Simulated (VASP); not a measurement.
Output of a VASP run:

OUTCAR:
```
 ion  position               nearest neighbor table
   1  0.000  0.000  0.000-   7 2.16   6 2.16   8 2.16   5 2.16
   2  0.750  0.250  0.500-   6 2.16   5 2.16   7 2.16   8 2.16
   3  0.500  0.500  0.000-   5 2.11   6 2.11   7 2.11   8 2.11
   4  0.250  0.750  0.500-   5 2.11   6 2.11   7 2.11   8 2.11
   5  0.875  0.866  0.491-   3 2.11   4 2.11   2 2.16   1 2.16
   6  0.134  0.625  0.009-   3 2.11   4 2.11   1 2.16   2 2.16
   7  0.375  0.384  0.509-   3 2.11   4 2.11   2 2.16   1 2.16
   8  0.616  0.125  0.991-   3 2.11   4 2.11   1 2.16   2 2.16
  LATTYP: Found a body centered tetragonal cell.
 ALAT       =     4.9699703758
 C/A-ratio  =     1.9547286140
 Subroutine PRICEL returns:
 Original cell was already a primitive cell.
 Subroutine GETGRP returns: Found  8 space group operations
The static configuration has the point symmetry S_4 .
 The point group associated with its full space group is D_2d.
The dynamic configuration has the point symmetry S_4 .
 Subroutine INISYM returns: Found  8 space group operations
 Subroutine IBZKPT returns following result:
 Found     30 irreducible k-points:

 Following reciprocal coordinates:
            Coordinates               Weight
  0.000000  0.000000  0.000000      1.000000
  0.166667  0.000000  0.000000      8.000000
  0.333333  0.000000  0.000000      8.000000
  0.500000  0.000000  0.000000      4.000000
  0.166667  0.166667  0.000000      8.000000
  0.333333  0.166667  0.000000     16.000000
  0.500000  0.166667 -0.000000     16.000000
 -0.333333  0.166667  0.000000     16.000000
 -0.166667  0.166667  0.000000      4.000000
  0.333333  0.333333  0.000000      8.000000
  0.500000  0.333333  0.000000     16.000000
 -0.333333  0.333333  0.000000      4.000000
  0.500000  0.500000  0.000000      2.000000
  0.166667  0.166667  0.166667      8.000000
  0.333333  0.166667  0.166667      8.000000
 -0.166667  0.166667  0.166667      4.000000
  0.333333  0.333333  0.166667      4.000000
 -0.333333  0.333333  0.166667      8.000000
 -0.166667  0.333333  0.166667      8.000000
  0.500000  0.500000  0.166667      4.000000
 -0.333333  0.500000  0.166667     16.000000
 -0.166667  0.500000  0.166667      8.000000
 -0.333333 -0.333333  0.166667      8.000000
 -0.166667 -0.333333  0.166667      8.000000
 -0.166667 -0.166667  0.166667      2.000000
 -0.333333  0.333333  0.333333      4.000000
  0.500000  0.500000  0.333333      4.000000
 -0.333333  0.500000  0.333333      8.000000
 -0.333333 -0.333333  0.333333      2.000000
  0.500000  0.500000  0.500000      1.000000
   k-points           NKPTS =     30   k-points in BZ     NKDIM =     30   number of bands    NBANDS=     31
   number of dos      NEDOS =    301   number of ions     NIONS =      8
   total plane-waves  NPLWV = 110592
   dimension x,y,z NGX =    48 NGY =   48 NGZ =   48
   dimension x,y,z NGXF=    96 NGYF=   96 NGZF=   96
   ions per type =               2   2   4
   PREC   = accura    normal or accurate (medium, high low for compatibility)
   ISTART =      0    job   : 0-new  1-cont  2-samecut
   ICHARG =      2    charge: 1-file 2-atom 10-const
   ISPIN  =      1    spin polarized calculation?
   LNONCOLLINEAR =      F non collinear calculations
   LSORBIT =      F    spin-orbit coupling
   INIWAV =      1    electr: 0-lowe 1-rand  2-diag
   ENCUT  =  500.0 eV  36.75 Ry    6.06 a.u.  10.93 10.93 10.93*2*pi/ulx,y,z
   NELM   =    100;   NELMIN=  2; NELMDL= -5     # of ELM steps
   EDIFF  = 0.1E-05   stopping-criterion for ELM
   LREAL  =      F    real-space projection
   NLSPLINE    = F    spline interpolate recip. space projectors
   LMAXMIX     =    4 max onsite mixed and CHGCAR
   VOSKOWN=      0    Vosko Wilk Nusair interpolation
   EDIFFG = -.2E-01   stopping-criterion for IOM
   NSW    =     40    number of steps for IOM
   NBLOCK =      1;   KBLOCK =     40    inner block; outer block
   IBRION =      2    ionic relax: 0-MD 1-quasi-New 2-CG
   NFREE  =      1    steps in history (QN), initial steepest desc. (CG)
   ISIF   =      3    stress and relaxation
...
```

**OSZICAR**
```
       N       E                     dE             d eps       ncg     rms          rms(c)
DAV:   1     0.348718227841E+03    0.34872E+03   -0.23380E+04  1860   0.180E+03
DAV:   2    -0.298717100746E+01   -0.35171E+03   -0.34298E+03  1902   0.389E+02
DAV:   3    -0.415584080355E+02   -0.38571E+02   -0.37596E+02  2240   0.126E+02
DAV:   4    -0.427960487527E+02   -0.12376E+01   -0.12341E+01  2252   0.230E+01
DAV:   5    -0.428242927852E+02   -0.28244E-01   -0.28238E-01  2307   0.357E+00    0.175E+01
DAV:   6    -0.405411264418E+02    0.22832E+01   -0.76316E+00  2385   0.860E+01    0.121E+01
DAV:   7    -0.403623592870E+02    0.17877E+00   -0.55925E+00  2151   0.212E+01    0.621E+00
DAV:   8    -0.403327943258E+02    0.29565E-01   -0.18280E-01  2294   0.263E+00    0.221E+00
DAV:   9    -0.403173664515E+02    0.15428E-01   -0.49779E-02  2387   0.367E+00    0.331E-01
DAV:  10    -0.403161181909E+02    0.12483E-02   -0.88137E-03  2862   0.118E+00    0.220E-01
DAV:  11    -0.403162337554E+02   -0.11556E-03   -0.13197E-03  2262   0.264E-01    0.805E-02
DAV:  12    -0.403161555593E+02    0.78196E-04   -0.18524E-04  2210   0.802E-02    0.448E-02
DAV:  13    -0.403161323852E+02    0.23174E-04   -0.16542E-04  2762   0.861E-02    0.275E-02
DAV:  14    -0.403161332627E+02   -0.87749E-06   -0.42698E-05  2468   0.701E-02    0.239E-02
DAV:  15    -0.403161322107E+02    0.10520E-05   -0.39647E-06  2044   0.151E-02    0.894E-03
DAV:  16    -0.403161317946E+02    0.41616E-06   -0.98404E-07  1267   0.112E-02
   1 F= -.17849987E+02 E0= -.17849987E+02  d E =-.178500E+02
```

File OUTCAR:
```
------------------------ aborting loop because EDIFF is reached ----------------------------------------
  FORCE on cell =-STRESS in cart. coord.  units (eV):
  Direction    XX          YY          ZZ          XY          YZ          ZX
  --------------------------------------------------------------------------------------
  Total       22.4739163     22.4739163     22.4740334      0.0000000     -0.0000000      0.0000000
  in kB      300.1037803    300.1037803    300.1053448      0.0000000     -0.0000000      0.0000000
  external PRESSURE =       0.1043018 kB  Pullay stress =     300.0000000 kB
  volume of cell :      119.98
      direct lattice vectors                 reciprocal lattice vectors
    -2.484985188  2.484985188  4.857471652     0.000000000  0.201208443  0.102934209
     2.484985188 -2.484985188  4.857471652     0.201208443  0.000000000  0.102934209
     2.484985188  2.484985188 -4.857471652     0.201208443  0.201208443  0.000000000
 POSITION                                       TOTAL-FORCE (eV/Angst)
 -----------------------------------------------------------------------------------
      0.00000      0.00000      0.00000         0.000000      0.000000     -0.000000
     -0.00000      2.48499      2.42874         0.000000      0.000000     -0.000000
      0.00000      0.00000      4.85747         0.000000      0.000000      0.000000
      2.48499     -0.00000      2.42874         0.000000      0.000000      0.000000
      1.19900      1.24249      6.07184         0.012092      0.000000      0.000000
      1.24249     -1.19900      3.64310         0.000000     -0.012092      0.000000
      1.28598      1.24249      1.21437        -0.012092      0.000000      0.000000
      1.24249      3.68399     -1.21437         0.000000      0.012092      0.000000
 -----------------------------------------------------------------------------------
    total drift:                               -0.000002     -0.000002     -0.000002
  FREE ENERGIE OF THE ION-ELECTRON SYSTEM (eV)
  ---------------------------------------------------
  free  energy   TOTEN  =       -40.3161317946 eV

  energy  without entropy=      -40.3161317946  energy(sigma->0) =      -40.31613179
  enthalpy is  TOTEN    =       -17.8499873293 eV   P V=       22.4661444652

 reached required accuracy - stopping structural energy minimisation
```
(Selected blocks of OUTCAR.)

**POSCAR**
```
ZnSiP2
1
   -2.4849851879     2.4849851879     4.8574716521
    2.4849851879    -2.4849851879     4.8574716521
    2.4849851879     2.4849851879    -4.8574716521
Zn Si P
2 2 4
Direct
  0.0000000000   0.0000000000   0.0000000000
  0.7500000000   0.2500000000   0.5000000000
  0.5000000000   0.5000000000   0.0000000000
  0.2500000000   0.7500000000   0.5000000000
  0.8750000000   0.8662496418   0.4912496418
  0.1337503582   0.6250000000   0.0087503582
  0.3750000000   0.3837503582   0.5087503582
  0.6162496418   0.1250000000   0.9912496418
```

Q: Reconstruct the remaining input files.

A: This is not unique; one that fits is the input of the run itself, LDA (Ceperley-Alder, Perdew-Zunger), plane waves, VASP's LDA PAW potentials (set 64).

### KPOINTS
```
Automatic mesh
0
Gamma
6 6 6
0 0 0
```

### INCAR
```
! general
SYSTEM  = ZnSiP2
PREC    = Accurate
ENCUT   = 500
LREAL   = .False.
LASPH   = .True.

! electronic loop
EDIFF   = 1E-6
NELM    = 100
ALGO    = Normal
LMAXMIX = 4

! smearing
ISMEAR  = 0
SIGMA   = 0.05

! ions
IBRION  = 2
NSW     = 40
ISIF    = 3
EDIFFG  = -0.02
PSTRESS = 300

! output
LWAVE   = .False.
LCHARG  = .False.
```

POTCAR, in this order: Zn Si P (LDA.64 set). Program: vasp_std.

The compound is ZnSiP2 in the chalcopyrite structure. It was relaxed first under an external pressure of 30 GPa.
